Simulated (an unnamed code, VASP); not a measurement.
# SnF2 (1T-SnF2 monolayer): VASP beside the unnamed code, part 2 of 2

Wanted: the spread between two codes on one cell, functional and k mesh. Of the first pair: The structure shown is the start of the unnamed-code relaxation below; VASP solves that cell, so the two are compared at the walk's first step.

VASP 6.6.1 and the unnamed code.

So far: The starting structure; the unnamed code: relaxation, PBE with D3(BJ); VASP: single point, PBE with D3(BJ), start cell, pair 1.

### Step 3. VASP: single point, PBE with D3(BJ), start cell, pair 1 (continued)

Level of this step: PBE with D3(BJ); plane waves and PAW (F, Sn_d) (VASP).

Numbers of over 12 decimals in the logs are rounded to 6 here.

From OUTCAR (step 3):

```text
ion  position               nearest neighbor table
   1  0.667  0.333  0.468-   3 1.91   3 1.91   3 1.91
   2  0.333  0.667  0.532-   3 1.91   3 1.91   3 1.91
   3  0.000  0.000  0.500-   1 1.91   2 1.91   2 1.91   1 1.91   2 1.91   1 1.91

  LATTYP: Found a hexagonal cell.
 ALAT       =     2.6586530000
 C/A-ratio  =    13.3808225443

 Subroutine GETGRP returns: Found 12 space group operations
 (whereof 12 operations were pure point group operations)

The static configuration has the point symmetry D_3d.

 Found     19 irreducible k-points:

   k-points           NKPTS =     19   k-points in BZ     NKDIM =     19   number of bands    NBANDS=     20

   dimension x,y,z NGX =    20 NGY =   20 NGZ =  270
   dimension x,y,z NGXF=    40 NGYF=   40 NGZF=  540

   ENCUT  =  520.0 eV  38.22 Ry    6.18 a.u.   4.94  4.94 66.15*2*pi/ulx,y,z

   NELECT =      28.0000    total number of electrons

 k-points in reciprocal lattice and weights: Automatic mesh
   0.00000000  0.00000000  0.00000000       0.007
   0.08333333  0.00000000  0.00000000       0.042
   0.16666667  0.00000000  0.00000000       0.042
   0.25000000 -0.00000000  0.00000000       0.042
   0.33333333  0.00000000  0.00000000       0.042
   0.41666667 -0.00000000  0.00000000       0.042
   0.50000000 -0.00000000  0.00000000       0.021
   0.08333333  0.08333333  0.00000000       0.042
   0.16666667  0.08333333  0.00000000       0.083
[...]
0.33333333  0.25000000  0.00000000       0.083
   0.33333333  0.33333333  0.00000000       0.014

 dipolmoment           0.000000      0.000000      0.000000 electrons x Angstroem

 average (electrostatic) potential at core
       1 -85.3260       2 -85.3260       3-110.2067

 E-fermi :   0.7622

 k-point     1 :       0.0000    0.0000    0.0000
  band No.  band energies     occupation
    ...
     11     -10.3981      2.00000
     12      -9.3295      2.00000
     13      -9.3295      2.00000
     14      -4.3302      2.00000
     15      -0.1500      2.00000
     16       1.3934      0.00001
     17       1.5046      0.00000
     18       2.1518      0.00000
     19       2.2840      0.00000
     20       2.5029      0.00000

 k-point     2 :       0.0833    0.0000    0.0000
  band No.  band energies     occupation
    ...
     11     -10.4408      2.00000
     12      -9.6628      2.00000
     13      -9.3784      2.00000
     14      -3.9813      2.00000
     15       0.2587      1.99992
     16       1.5720      0.00000
     17       1.7270      0.00000
     18       2.3468      0.00000
     19       2.4829      0.00000
     20       2.6934      0.00000

 k-point     3 :       0.1667    0.0000    0.0000
  band No.  band energies     occupation
    ...
     10     -10.7781      2.00000
     11     -10.5910      2.00000
     12     -10.3835      2.00000
     13      -9.4802      2.00000
     14      -3.1581      2.00000
     15       1.2468      0.00012
     16       2.1031      0.00000
     17       2.4162      0.00000
     18       2.9317      0.00000
     19       3.0811      0.00000
    ...

 Edisp (eV)   -0.46028

  Total      36.78297    36.78297    36.49631     0.00001    -0.00000     0.00000
  in kB     270.61942   270.61941   268.51042     0.00006    -0.00000     0.00000
  external pressure =      269.92 kB  Pullay stress =        0.00 kB

  energy-cutoff  :      520.00
  volume of cell :      217.77
      direct lattice vectors                 reciprocal lattice vectors
     2.658653000  0.000000000  0.000000000     0.376130319  0.217158863  0.000000000
    -1.329326000  2.302461000  0.000000000     0.000000000  0.434317889  0.000000000
     0.000000000  0.000000000 35.574964000     0.000000000  0.000000000  0.028109656

 POSITION                                       TOTAL-FORCE (eV/Angst)
 -----------------------------------------------------------------------------------
      1.32933      0.76749     16.65000         0.000000      0.000000    -16.099738
      0.00000      1.53497     18.92496        -0.000000      0.000000     16.099738
      0.00000      0.00000     17.78748         0.000000      0.000000     -0.000000
 -----------------------------------------------------------------------------------
    total drift:                                0.001763     -0.000000     -0.000000

  FREE ENERGIE OF THE ION-ELECTRON SYSTEM (eV)
  ---------------------------------------------------
  free  energy   TOTEN  =        -2.1665648442 eV

  energy  without entropy=       -2.1590004436  energy(sigma->0) =       -2.16278264

 vacuum level on the upper side and lower side of the slab         2.170         2.170

 total charge
# of ion       s       p       d       tot
------------------------------------------
    1        1.810   4.490   0.000   6.300
    2        1.810   4.490   0.000   6.300
    3        1.213   1.543  10.612  13.368
--------------------------------------------------
tot          4.832  10.524  10.612  25.968

[... 3 further parts left out ...]
```

### Step 4. Side by side

Known differences besides the potentials themselves: the unnamed code cuts the interaction across the vacuum, VASP repeats the sheet with a dipole correction (LDIPOL); the cutoff is 420 eV in the unnamed code and 520 eV in VASP. Total energies have different zeros and are not compared.

Forces (eV/Å; atoms numbered as in POSCAR):

| atom | unnamed code x, y, z | VASP x, y, z |
| --- | --- | --- |
| F1 | 0.000, 0.000, -15.774 | 0.000, 0.000, -16.100 |
| F2 | 0.000, 0.000, 15.774 | 0.000, 0.000, 16.100 |
| Sn3 | 0.000, 0.000, 0.000 | 0.000, 0.000, 0.000 |

The forces differ by 154 meV/Å r.m.s., which is 2.0 % of the r.m.s. force of 7.589 eV/Å (both taken over all components). Where the cell holds vacuum, a pressure given here is an average over it and none of the material.

### Step 5. The unnamed code: relaxation, PBE with D3(BJ)

This run makes the geometry at which the two programs are then compared.

The structure compared here is the end of the unnamed-code relaxation.

This is the run of step 2 again, met here at its other cell.

### Step 6. VASP: single point, PBE with D3(BJ), relaxed cell, pair 2

The same cell, functional, mesh and smearing now go to VASP, with its own data sets.

INCAR

```
SYSTEM = SnF2
PREC = Accurate
ENCUT = 520
EDIFF = 1E-06
NELM = 120
ISMEAR = -1
SIGMA = 0.05
LREAL = .FALSE.
ALGO = Normal
GGA = PE
IVDW = 12
NBANDS = 20
LORBIT = 11
LWAVE = .FALSE.
LCHARG = .FALSE.
ISIF = 2
LDIPOL = .TRUE.
IDIPOL = 3
DIPOL = 0.5 0.5 0.5
LVHAR = .TRUE.
LASPH = .TRUE.
GGA_COMPAT = .FALSE.
EFERMI = MIDGAP
NELMDL = -8
```

POSCAR

```
SnF2
1.0
    3.8884710472      0.0000000000      0.0000000000
   -1.9442355236      3.3675147088      0.0000000000
    0.0000000000      0.0000000000     35.5749637281
F Sn
2 1
Direct
    0.6666666667      0.3333333333      0.4727605934
    0.3333333333      0.6666666667      0.5272394066
    0.0000000000      0.0000000000      0.5000000000
```

KPOINTS

```
Automatic mesh
0
Gamma
12 12 1
0 0 0
```

The projector-augmented-wave data sets are F and Sn_d (PBE family, release 64).

Started as:

```sh
mpirun -np 1 vasp_std
```

Output:

```text
[... set-up lines as in an earlier step ...]
 entering main loop
       N       E                     dE             d eps       ncg     rms          rms(c)
DAV:   1     0.261181728591E+03    0.26118E+03   -0.10996E+04   936   0.101E+03
DAV:   2     0.323869233102E+02   -0.22879E+03   -0.22246E+03  1168   0.244E+02
DAV:   3    -0.142253950438E+02   -0.46612E+02   -0.46188E+02   896   0.129E+02
DAV:   4    -0.157934979562E+02   -0.15681E+01   -0.15628E+01   952   0.304E+01
[...]
DAV:  23    -0.137700068236E+02   -0.13981E-05   -0.87912E-09   724   0.678E-04    0.990E-05
DAV:  24    -0.137700081836E+02   -0.13600E-05   -0.15873E-08   736   0.522E-04    0.462E-05
DAV:  25    -0.137700085199E+02   -0.33633E-06   -0.24392E-09   696   0.421E-04
   1 F= -.13981521E+02 E0= -.13981521E+02  d E =-.510664E-11
```

From OUTCAR (step 6):

```text
 Edisp (eV)   -0.21151

  Total      -0.01778    -0.01778    -0.07853     0.00000     0.00000     0.00000
  in kB      -0.06114    -0.06114    -0.27011     0.00000     0.00000     0.00000
  external pressure =       -0.13 kB  Pullay stress =        0.00 kB

 POSITION                                       TOTAL-FORCE (eV/Angst)
 -----------------------------------------------------------------------------------
      1.94424      1.12250     16.81844        -0.000000      0.000000     -0.006129
     -0.00000      2.24501     18.75652         0.000000     -0.000000      0.006129
      0.00000      0.00000     17.78748         0.000000      0.000000      0.000000
 -----------------------------------------------------------------------------------
    total drift:                                0.000000      0.000000      0.000000

  FREE ENERGIE OF THE ION-ELECTRON SYSTEM (eV)
  ---------------------------------------------------
  free  energy   TOTEN  =       -13.9815211087 eV

  energy  without entropy=      -13.9815211087  energy(sigma->0) =      -13.98152111

[... 1 part as in an earlier step ...]

[... 2 further parts left out ...]
[key lines of the parts left out:]
E-fermi :  -3.9224
```

The gap is read on the k-mesh alone, so it is an upper bound where the band edges lie off the mesh.

### Step 7. Comparison

Both answers:

```
              quantity  unnamed  VASP  difference
gap on the k mesh (eV)   2.414  2.411      +0.003
```

The largest component of a force difference here is 7 meV/Å. A gap on the mesh is an upper bound, since the band edges may lie between its points. Where the cell holds vacuum, a pressure given here is an average over it and none of the material.

### Step 8. What came out

* r.m.s. force difference (single point, PBE with D3(BJ), start cell, pair 1): 2.0 % of the r.m.s. force
* difference in gap on the k mesh (single point, PBE with D3(BJ), relaxed cell, pair 2): 0.0029 eV

The r.m.s. force difference is 2.0 % of the r.m.s. force (single point, PBE with D3(BJ), start cell, pair 1), within the 3 % picked in this series as the mark of a large difference. How closely two codes agree says nothing of how well the functional describes the real material.

[Lines on the potential files, build, host, timing and source positions are cut from VASP's logs without a mark.]

[Logs are printed without paths, hosts, clocks, repeated set-up lines and the standing remarks that a program may print on its own settings, such as how far it seeks lower states.]

[Hosts, paths, dates, database ids (printed as entryN), source tags and the programs' standing remarks are cut or masked in the printed files.]

[VASP runs that did not converge can be left out without a line of their own.]
